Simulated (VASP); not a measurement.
These are LDA (Ceperley-Alder, Perdew-Zunger), VASP's LDA PAW potentials (set 64) (plane waves; VASP) values and carry that method's errors.

VASP ran on this input.

File POSCAR:
```
BaTiO3
7.9052410
  1.0000000613   0.0000000000   0.0000000000
  0.0000000000   1.0000000613   0.0000000000
  0.0000000000   0.0000000000   1.0000000613
Ba Ti O
8 8 24
Cartesian
  0.0000000000   0.0000000000   0.0000000000
  0.0000000000   0.0000000000   0.5000000307
  0.0000000000   0.5000000307   0.0000000000
  0.0000000000   0.5000000307   0.5000000307
  0.5000000307   0.0000000000   0.0000000000
  0.5000000307   0.0000000000   0.5000000307
  0.5000000307   0.5000000307   0.0000000000
  0.5000000307   0.5000000307   0.5000000307
  0.2500000153   0.2500000153   0.2500000153
  0.2500000153   0.2500000153   0.7500000460
  0.2500000153   0.7500000460   0.2500000153
  0.2500000153   0.7500000460   0.7500000460
  0.7500000460   0.2500000153   0.2500000153
  0.7500000460   0.2500000153   0.7500000460
  0.7500000460   0.7500000460   0.2500000153
  0.7500000460   0.7500000460   0.7500000460
  0.2500000153   0.0000000000   0.2500000153
  0.2500000153   0.0000000000   0.7500000460
  0.2500000153   0.5000000307   0.2500000153
  0.2500000153   0.5000000307   0.7500000460
  0.7500000460   0.0000000000   0.2500000153
  0.7500000460   0.0000000000   0.7500000460
  0.7500000460   0.5000000307   0.2500000153
  0.7500000460   0.5000000307   0.7500000460
  0.0000000000   0.2500000153   0.2500000153
  0.0000000000   0.2500000153   0.7500000460
  0.0000000000   0.7500000460   0.2500000153
  0.0000000000   0.7500000460   0.7500000460
  0.5000000307   0.2500000153   0.2500000153
  0.5000000307   0.2500000153   0.7500000460
  0.5000000307   0.7500000460   0.2500000153
  0.5000000307   0.7500000460   0.7500000460
  0.2500000153   0.2500000153   0.0000000000
  0.2500000153   0.2500000153   0.5000000307
  0.2500000153   0.7500000460   0.0000000000
  0.2500000153   0.7500000460   0.5000000307
  0.7500000460   0.2500000153   0.0000000000
  0.7500000460   0.2500000153   0.5000000307
  0.7500000460   0.7500000460   0.0000000000
  0.7500000460   0.7500000460   0.5000000307
```

**QPOINTS**
```
k-points along high-symmetry lines
13
Line-mode
Cartesian
  0.000000   0.000000   0.000000 ! GAMMA
  0.000000   1.000000   0.000000 ! X

  0.000000   1.000000   0.000000 ! X
  1.000000   1.000000   0.000000 ! M

  1.000000   1.000000   0.000000 ! M
  0.000000   0.000000   0.000000 ! GAMMA

  0.000000   0.000000   0.000000 ! GAMMA
  1.000000   1.000000   1.000000 ! R

  1.000000   1.000000   1.000000 ! R
  0.000000   1.000000   0.000000 ! X

  1.000000   1.000000   1.000000 ! R
  1.000000   1.000000   0.000000 ! M
```

### KPOINTS
```
Automatic mesh
0
Gamma
2 2 2
0 0 0
```

**INCAR**
```
SYSTEM = BaTiO3
PREC = Accurate
ENCUT = 520
EDIFF = 1E-7
NELM = 100
ALGO = Normal
LREAL = .FALSE.
LASPH = .TRUE.
ISMEAR = 0
SIGMA = 0.05
LMAXMIX = 4
LWAVE = .FALSE.
LCHARG = .FALSE.
IBRION = 6
NFREE = 2
POTIM = 0.015
NSW = 1
ISIF = 2
LPHON_DISPERSION = .TRUE.
```

POTCAR, in this order: Ba_sv Ti_sv O (LDA.64 set). Program: vasp_std.

The resulting files:

File OUTCAR:
```
 ion  position               nearest neighbor table
   1  0.000  0.000  0.000-  17 2.79  18 2.79  21 2.79  22 2.79  25 2.79  26 2.79  27 2.79  28 2.79
                            33 2.79  35 2.79  37 2.79  39 2.79  13 3.42  14 3.42  15 3.42  16 3.42
   2  0.000  0.000  0.500-  17 2.79  18 2.79  21 2.79  22 2.79  25 2.79  26 2.79  27 2.79  28 2.79
                            34 2.79  36 2.79  38 2.79  40 2.79  13 3.42  14 3.42  15 3.42  16 3.42
   3  0.000  0.500  0.000-  19 2.79  20 2.79  23 2.79  24 2.79  25 2.79  26 2.79  27 2.79  28 2.79
                            33 2.79  35 2.79  37 2.79  39 2.79  13 3.42  14 3.42  15 3.42  16 3.42
   4  0.000  0.500  0.500-  19 2.79  20 2.79  23 2.79  24 2.79  25 2.79  26 2.79  27 2.79  28 2.79
                            34 2.79  36 2.79  38 2.79  40 2.79  13 3.42  14 3.42  15 3.42  16 3.42
   5  0.500  0.000  0.000-  17 2.79  18 2.79  21 2.79  22 2.79  29 2.79  30 2.79  31 2.79  32 2.79
                            33 2.79  35 2.79  37 2.79  39 2.79  13 3.42  14 3.42  15 3.42  16 3.42
   6  0.500  0.000  0.500-  17 2.79  18 2.79  21 2.79  22 2.79  29 2.79  30 2.79  31 2.79  32 2.79
                            34 2.79  36 2.79  38 2.79  40 2.79  13 3.42  14 3.42  15 3.42  16 3.42
   7  0.500  0.500  0.000-  19 2.79  20 2.79  23 2.79  24 2.79  29 2.79  30 2.79  31 2.79  32 2.79
                            33 2.79  35 2.79  37 2.79  39 2.79  13 3.42  14 3.42  15 3.42  16 3.42
   8  0.500  0.500  0.500-  19 2.79  20 2.79  23 2.79  24 2.79  29 2.79  30 2.79  31 2.79  32 2.79
                            34 2.79  36 2.79  38 2.79  40 2.79  13 3.42  14 3.42  15 3.42  16 3.42
   9  0.250  0.250  0.250-  17 1.98  19 1.98  25 1.98  29 1.98  33 1.98  34 1.98   7 3.42   8 3.42
                             1 3.42   2 3.42   3 3.42   4 3.42   5 3.42   6 3.42
  10  0.250  0.250  0.750-  18 1.98  20 1.98  26 1.98  30 1.98  33 1.98  34 1.98   7 3.42   8 3.42
                             1 3.42   2 3.42   3 3.42   4 3.42   5 3.42   6 3.42
  11  0.250  0.750  0.250-  17 1.98  19 1.98  27 1.98  31 1.98  35 1.98  36 1.98   7 3.42   8 3.42
                             1 3.42   2 3.42   3 3.42   4 3.42   5 3.42   6 3.42
  12  0.250  0.750  0.750-  18 1.98  20 1.98  28 1.98  32 1.98  35 1.98  36 1.98   7 3.42   8 3.42
                             1 3.42   2 3.42   3 3.42   4 3.42   5 3.42   6 3.42
  13  0.750  0.250  0.250-  21 1.98  23 1.98  25 1.98  29 1.98  37 1.98  38 1.98   7 3.42   8 3.42
                             1 3.42   2 3.42   3 3.42   4 3.42   5 3.42   6 3.42
  14  0.750  0.250  0.750-  22 1.98  24 1.98  26 1.98  30 1.98  37 1.98  38 1.98   7 3.42   8 3.42
                             1 3.42   2 3.42   3 3.42   4 3.42   5 3.42   6 3.42
  15  0.750  0.750  0.250-  21 1.98  23 1.98  27 1.98  31 1.98  39 1.98  40 1.98   7 3.42   8 3.42
                             1 3.42   2 3.42   3 3.42   4 3.42   5 3.42   6 3.42
  16  0.750  0.750  0.750-  22 1.98  24 1.98  28 1.98  32 1.98  39 1.98  40 1.98   7 3.42   8 3.42
                             1 3.42   2 3.42   3 3.42   4 3.42   5 3.42   6 3.42
  17  0.250  0.000  0.250-   9 1.98  11 1.98   5 2.79   6 2.79   1 2.79   2 2.79
  18  0.250  0.000  0.750-  10 1.98  12 1.98   5 2.79   6 2.79   1 2.79   2 2.79
  19  0.250  0.500  0.250-   9 1.98  11 1.98   7 2.79   8 2.79   3 2.79   4 2.79
  20  0.250  0.500  0.750-  10 1.98  12 1.98   7 2.79   8 2.79   3 2.79   4 2.79
  21  0.750  0.000  0.250-  13 1.98  15 1.98   5 2.79   6 2.79   1 2.79   2 2.79
  22  0.750  0.000  0.750-  14 1.98  16 1.98   5 2.79   6 2.79   1 2.79   2 2.79
  23  0.750  0.500  0.250-  13 1.98  15 1.98   7 2.79   8 2.79   3 2.79   4 2.79
  24  0.750  0.500  0.750-  14 1.98  16 1.98   7 2.79   8 2.79   3 2.79   4 2.79
  25  0.000  0.250  0.250-   9 1.98  13 1.98   3 2.79   4 2.79   1 2.79   2 2.79
  26  0.000  0.250  0.750-  10 1.98  14 1.98   3 2.79   4 2.79   1 2.79   2 2.79
  27  0.000  0.750  0.250-  11 1.98  15 1.98   3 2.79   4 2.79   1 2.79   2 2.79
  28  0.000  0.750  0.750-  12 1.98  16 1.98   3 2.79   4 2.79   1 2.79   2 2.79
  29  0.500  0.250  0.250-   9 1.98  13 1.98   7 2.79   8 2.79   5 2.79   6 2.79
  30  0.500  0.250  0.750-  10 1.98  14 1.98   7 2.79   8 2.79   5 2.79   6 2.79
  31  0.500  0.750  0.250-  11 1.98  15 1.98   7 2.79   8 2.79   5 2.79   6 2.79
  32  0.500  0.750  0.750-  12 1.98  16 1.98   7 2.79   8 2.79   5 2.79   6 2.79
  33  0.250  0.250  0.000-   9 1.98  10 1.98   5 2.79   7 2.79   1 2.79   3 2.79
  34  0.250  0.250  0.500-   9 1.98  10 1.98   6 2.79   8 2.79   2 2.79   4 2.79
  35  0.250  0.750  0.000-  11 1.98  12 1.98   5 2.79   7 2.79   1 2.79   3 2.79
  36  0.250  0.750  0.500-  11 1.98  12 1.98   6 2.79   8 2.79   2 2.79   4 2.79
  37  0.750  0.250  0.000-  13 1.98  14 1.98   5 2.79   7 2.79   1 2.79   3 2.79
  38  0.750  0.250  0.500-  13 1.98  14 1.98   6 2.79   8 2.79   2 2.79   4 2.79
  39  0.750  0.750  0.000-  15 1.98  16 1.98   5 2.79   7 2.79   1 2.79   3 2.79
  40  0.750  0.750  0.500-  15 1.98  16 1.98   6 2.79   8 2.79   2 2.79   4 2.79
  LATTYP: Found a simple cubic cell.
 ALAT       =     7.9052414846
 Subroutine PRICEL returns following result:
  LATTYP: Found a simple cubic cell.
 ALAT       =     3.9526207423
 Subroutine GETGRP returns: Found 48 space group operations
The static configuration has the point symmetry O_h .
The dynamic configuration has the point symmetry O_h .
 Subroutine INISYM returns: Found 48 space group operations
 Subroutine IBZKPT returns following result:
 Found      4 irreducible k-points:

 Following reciprocal coordinates:
            Coordinates               Weight
  0.000000  0.000000  0.000000      1.000000
  0.500000  0.000000  0.000000      3.000000
  0.500000  0.500000  0.000000      3.000000
  0.500000  0.500000  0.500000      1.000000
...
```

### OSZICAR
```
...
DAV:   3    -0.353107394439E+03   -0.13867E-04   -0.64666E-04  3256   0.496E-02    0.241E-02
DAV:   4    -0.353107388522E+03    0.59172E-05   -0.47498E-05  3080   0.267E-02    0.116E-02
DAV:   5    -0.353107388270E+03    0.25181E-06   -0.10851E-05  3040   0.111E-02    0.480E-03
DAV:   6    -0.353107388211E+03    0.58841E-07   -0.18238E-06  3136   0.511E-03    0.247E-03
DAV:   7    -0.353107388253E+03   -0.41880E-07   -0.36300E-07  2008   0.194E-03
   2 F= -.35310739E+03 E0= -.35310739E+03  d E =-.132390E-19
       N       E                     dE             d eps       ncg     rms          rms(c)
DAV:   1    -0.353105984211E+03    0.14040E-02   -0.12980E+00  2512   0.128E+00    0.207E-01
DAV:   2    -0.353107359048E+03   -0.13748E-02   -0.21317E-02  2752   0.238E-01    0.990E-02
DAV:   3    -0.353107409564E+03   -0.50516E-04   -0.20525E-03  3216   0.850E-02    0.429E-02
DAV:   4    -0.353107388106E+03    0.21457E-04   -0.15776E-04  3136   0.428E-02    0.194E-02
DAV:   5    -0.353107388148E+03   -0.42048E-07   -0.37380E-05  2992   0.185E-02    0.760E-03
DAV:   6    -0.353107388113E+03    0.35769E-07   -0.53700E-06  3256   0.849E-03    0.448E-03
DAV:   7    -0.353107388213E+03   -0.10066E-06   -0.12265E-06  2816   0.355E-03    0.209E-03
DAV:   8    -0.353107388264E+03   -0.50382E-07   -0.17491E-07  1496   0.153E-03
   3 F= -.35310739E+03 E0= -.35310739E+03  d E =-.149114E-19
       N       E                     dE             d eps       ncg     rms          rms(c)
DAV:   1    -0.353095968080E+03    0.11420E-01   -0.10286E+00  2904   0.435E+00    0.260E-01
DAV:   2    -0.353106689592E+03   -0.10722E-01   -0.12851E-01  2440   0.620E-01    0.129E-01
DAV:   3    -0.353106878424E+03   -0.18883E-03   -0.43368E-03  3096   0.139E-01    0.796E-02
DAV:   4    -0.353106823976E+03    0.54448E-04   -0.56598E-04  2608   0.713E-02    0.349E-02
DAV:   5    -0.353106809037E+03    0.14939E-04   -0.15001E-04  3248   0.424E-02    0.144E-02
DAV:   6    -0.353106808317E+03    0.72024E-06   -0.31014E-05  2928   0.190E-02    0.842E-03
DAV:   7    -0.353106807027E+03    0.12900E-05   -0.70574E-06  3048   0.106E-02    0.366E-03
DAV:   8    -0.353106806425E+03    0.60218E-06   -0.22498E-06  2824   0.588E-03    0.190E-03
DAV:   9    -0.353106806224E+03    0.20058E-06   -0.66093E-07  2672   0.281E-03    0.917E-04
DAV:  10    -0.353106806156E+03    0.68303E-07   -0.16729E-07  1600   0.162E-03
   4 F= -.35310681E+03 E0= -.35310681E+03  d E =-.146549E-19
       N       E                     dE             d eps       ncg     rms          rms(c)
DAV:   1    -0.353073485574E+03    0.33321E-01   -0.21207E+00  2968   0.727E+00    0.449E-01
DAV:   2    -0.353106331107E+03   -0.32846E-01   -0.39252E-01  2392   0.959E-01    0.218E-01
DAV:   3    -0.353106962618E+03   -0.63151E-03   -0.11859E-02  2960   0.212E-01    0.136E-01
DAV:   4    -0.353106865606E+03    0.97012E-04   -0.14809E-03  2848   0.114E-01    0.696E-02
DAV:   5    -0.353106805055E+03    0.60552E-04   -0.29849E-04  3096   0.659E-02    0.255E-02
DAV:   6    -0.353106809998E+03   -0.49437E-05   -0.15959E-04  2768   0.314E-02    0.177E-02
DAV:   7    -0.353106806220E+03    0.37783E-05   -0.28418E-05  3088   0.170E-02    0.668E-03
DAV:   8    -0.353106806192E+03    0.28213E-07   -0.68652E-06  2744   0.861E-03    0.332E-03
DAV:   9    -0.353106806124E+03    0.67655E-07   -0.91316E-07  2632   0.379E-03
   5 F= -.35310681E+03 E0= -.35310681E+03  d E =-.155243E-19
       N       E                     dE             d eps       ncg     rms          rms(c)
DAV:   1    -0.353094153459E+03    0.12653E-01   -0.19347E+00  3480   0.533E+00    0.210E-01
DAV:   2    -0.353107784894E+03   -0.13631E-01   -0.14534E-01  3144   0.695E-01    0.122E-01
DAV:   3    -0.353107808910E+03   -0.24016E-04   -0.33729E-03  4320   0.123E-01    0.699E-02
DAV:   4    -0.353107679383E+03    0.12953E-03   -0.47865E-04  3584   0.738E-02    0.247E-02
DAV:   5    -0.353107673042E+03    0.63405E-05   -0.11783E-04  3656   0.346E-02    0.157E-02
DAV:   6    -0.353107666596E+03    0.64462E-05   -0.42849E-05  3928   0.190E-02    0.102E-02
DAV:   7    -0.353107663978E+03    0.26182E-05   -0.85913E-06  3992   0.987E-03    0.596E-03
DAV:   8    -0.353107661167E+03    0.28111E-05   -0.53307E-06  3952   0.856E-03    0.148E-03
DAV:   9    -0.353107660554E+03    0.61280E-06   -0.22765E-06  3712   0.444E-03    0.127E-03
DAV:  10    -0.353107660280E+03    0.27349E-06   -0.57635E-07  3544   0.265E-03    0.612E-04
DAV:  11    -0.353107660165E+03    0.11486E-06   -0.28666E-07  2696   0.193E-03    0.410E-04
DAV:  12    -0.353107660134E+03    0.31818E-07   -0.13183E-07  1936   0.136E-03
   6 F= -.35310766E+03 E0= -.35310766E+03  d E =-.231849E-19
       N       E                     dE             d eps       ncg     rms          rms(c)
DAV:   1    -0.353104087222E+03    0.35729E-02   -0.37926E+00  3112   0.355E+00    0.206E-01
DAV:   2    -0.353108104805E+03   -0.40176E-02   -0.50376E-02  3496   0.378E-01    0.128E-01
DAV:   3    -0.353107816398E+03    0.28841E-03   -0.31134E-03  4080   0.934E-02    0.635E-02
DAV:   4    -0.353107651837E+03    0.16456E-03   -0.70042E-04  3376   0.644E-02    0.194E-02
DAV:   5    -0.353107662080E+03   -0.10242E-04   -0.14304E-04  3544   0.299E-02    0.161E-02
DAV:   6    -0.353107661143E+03    0.93690E-06   -0.12497E-05  4192   0.960E-03    0.984E-03
DAV:   7    -0.353107660154E+03    0.98901E-06   -0.26145E-06  3584   0.508E-03    0.264E-03
DAV:   8    -0.353107660127E+03    0.26779E-07   -0.80565E-07  3176   0.259E-03
   7 F= -.35310766E+03 E0= -.35310766E+03  d E =-.231267E-19
       N       E                     dE             d eps       ncg     rms          rms(c)
DAV:   1    -0.353104869197E+03    0.27910E-02   -0.25117E+00  2320   0.291E+00    0.188E-01
DAV:   2    -0.353107284818E+03   -0.24156E-02   -0.34548E-02  2696   0.511E-01    0.223E-01
DAV:   3    -0.353107184843E+03    0.99975E-04   -0.24823E-03  2992   0.133E-01    0.130E-01
DAV:   4    -0.353106937583E+03    0.24726E-03   -0.68921E-04  2584   0.722E-02    0.484E-02
DAV:   5    -0.353106906984E+03    0.30599E-04   -0.21043E-04  2616   0.472E-02    0.155E-02
DAV:   6    -0.353106900307E+03    0.66775E-05   -0.37493E-05  2920   0.185E-02    0.932E-03
DAV:   7    -0.353106894337E+03    0.59699E-05   -0.85162E-06  2832   0.100E-02    0.469E-03
DAV:   8    -0.353106890428E+03    0.39091E-05   -0.66404E-06  2696   0.828E-03    0.157E-03
DAV:   9    -0.353106889536E+03    0.89182E-06   -0.19749E-06  2864   0.425E-03    0.113E-03
DAV:  10    -0.353106888665E+03    0.87098E-06   -0.80193E-07  2528   0.339E-03    0.831E-04
DAV:  11    -0.353106888053E+03    0.61173E-06   -0.94366E-07  2496   0.358E-03    0.465E-04
DAV:  12    -0.353106887915E+03    0.13854E-06   -0.50819E-07  2328   0.221E-03    0.276E-04
DAV:  13    -0.353106887887E+03    0.28002E-07   -0.98058E-08  1360   0.120E-03
   8 F= -.35310689E+03 E0= -.35310689E+03  d E =-.139761E-19
       N       E                     dE             d eps       ncg     rms          rms(c)
DAV:   1    -0.353103575150E+03    0.33128E-02   -0.44097E+00  2312   0.348E+00    0.362E-01
DAV:   2    -0.353107799250E+03   -0.42241E-02   -0.76008E-02  2696   0.700E-01    0.411E-01
DAV:   3    -0.353107367563E+03    0.43169E-03   -0.60775E-03  3000   0.221E-01    0.236E-01
DAV:   4    -0.353106925792E+03    0.44177E-03   -0.19423E-03  2528   0.124E-01    0.983E-02
DAV:   5    -0.353106892269E+03    0.33523E-04   -0.55369E-04  2712   0.808E-02    0.266E-02
DAV:   6    -0.353106890418E+03    0.18508E-05   -0.91992E-05  2992   0.296E-02    0.170E-02
DAV:   7    -0.353106888279E+03    0.21387E-05   -0.14236E-05  2888   0.132E-02    0.971E-03
DAV:   8    -0.353106887977E+03    0.30251E-06   -0.67195E-06  2712   0.826E-03    0.262E-03
DAV:   9    -0.353106887898E+03    0.78839E-07   -0.11661E-06  2584   0.407E-03    0.106E-03
DAV:  10    -0.353106887913E+03   -0.14817E-07   -0.29965E-07  2000   0.150E-03
   9 F= -.35310689E+03 E0= -.35310689E+03  d E =-.431032E-23
```

OUTCAR:
```
------------------------ aborting loop because EDIFF is reached ----------------------------------------
  FORCE on cell =-STRESS in cart. coord.  units (eV):
  Direction    XX          YY          ZZ          XY          YZ          ZX
  --------------------------------------------------------------------------------------
  Total       -0.4535878     -0.4371718     -0.4535878      0.0000000      0.0000000      0.0000000
  in kB       -1.4710470     -1.4178076     -1.4710470      0.0000000      0.0000000      0.0000000
  external PRESSURE =      -1.4533005 kB  Pullay stress =       0.0000000 kB
  volume of cell :      494.02
      direct lattice vectors                 reciprocal lattice vectors
     7.905241485  0.000000000  0.000000000     0.126498349  0.000000000  0.000000000
     0.000000000  7.905241485  0.000000000     0.000000000  0.126498349  0.000000000
     0.000000000  0.000000000  7.905241485     0.000000000  0.000000000  0.126498349
 POSITION                                       TOTAL-FORCE (eV/Angst)
 -----------------------------------------------------------------------------------
      0.00000      0.00000      0.00000        -0.000153     -0.014003     -0.000153
      0.00000      0.00000      3.95262        -0.000153     -0.014003      0.000153
      0.00000      3.95262      0.00000         0.000051      0.009320      0.000051
      0.00000      3.95262      3.95262         0.000051      0.009320     -0.000051
      3.95262      0.00000      0.00000         0.000153     -0.014003     -0.000153
      3.95262      0.00000      3.95262         0.000153     -0.014003      0.000153
      3.95262      3.95262      0.00000        -0.000051      0.009320      0.000051
      3.95262      3.95262      3.95262        -0.000051      0.009320     -0.000051
      1.97631      1.97631      1.97631        -0.000000      0.037139      0.000000
      1.97631      1.97631      5.92893        -0.000000      0.001482      0.000000
      1.97631      5.92893      1.97631        -0.000000      0.026989      0.000000
      1.97631      5.92893      5.92893        -0.000000      0.001380      0.000000
      5.92893      1.97631      1.97631        -0.000000      0.001482      0.000000
      5.92893      1.97631      5.92893        -0.000000      0.000256      0.000000
      5.92893      5.92893      1.97631        -0.000000      0.001380      0.000000
      5.92893      5.92893      5.92893        -0.000000     -0.000027      0.000000
      1.97631     -0.01500      1.97631        -0.000000      0.205788      0.000000
      1.97631      0.00000      5.92893        -0.000000      0.016890      0.000000
      1.97631      3.95262      1.97631        -0.000000     -0.106000      0.000000
      1.97631      3.95262      5.92893        -0.000000     -0.019354      0.000000
      5.92893      0.00000      1.97631        -0.000000      0.016890      0.000000
      5.92893      0.00000      5.92893        -0.000000      0.003737      0.000000
      5.92893      3.95262      1.97631        -0.000000     -0.019354      0.000000
      5.92893      3.95262      5.92893        -0.000000     -0.003861      0.000000
      0.00000      1.97631      1.97631         0.035967     -0.018407      0.000000
      0.00000      1.97631      5.92893         0.003542      0.000041      0.000000
      0.00000      5.92893      1.97631        -0.036704     -0.018305      0.000000
      0.00000      5.92893      5.92893        -0.003690      0.000151      0.000000
      3.95262      1.97631      1.97631        -0.035967     -0.018407      0.000000
      3.95262      1.97631      5.92893        -0.003542      0.000041      0.000000
      3.95262      5.92893      1.97631         0.036704     -0.018305      0.000000
      3.95262      5.92893      5.92893         0.003690      0.000151      0.000000
      1.97631      1.97631      0.00000        -0.000000     -0.018407      0.035967
      1.97631      1.97631      3.95262        -0.000000     -0.018407     -0.035967
      1.97631      5.92893      0.00000        -0.000000     -0.018305     -0.036704
      1.97631      5.92893      3.95262        -0.000000     -0.018305      0.036704
      5.92893      1.97631      0.00000        -0.000000      0.000041      0.003542
      5.92893      1.97631      3.95262        -0.000000      0.000041     -0.003542
      5.92893      5.92893      0.00000        -0.000000      0.000151     -0.003690
      5.92893      5.92893      3.95262        -0.000000      0.000151      0.003690
 -----------------------------------------------------------------------------------
    total drift:                                0.000010     -0.000604      0.000000
  FREE ENERGIE OF THE ION-ELECTRON SYSTEM (eV)
  ---------------------------------------------------
  free  energy   TOTEN  =      -353.1068879127 eV

  energy  without entropy=     -353.1068879127  energy(sigma->0) =     -353.10688791
```
(Selected blocks of OUTCAR.)

The cell is a supercell, built from BaTiO3 (cubic perovskite, the ideal cubic form; the compound distorts at low or room temperature).
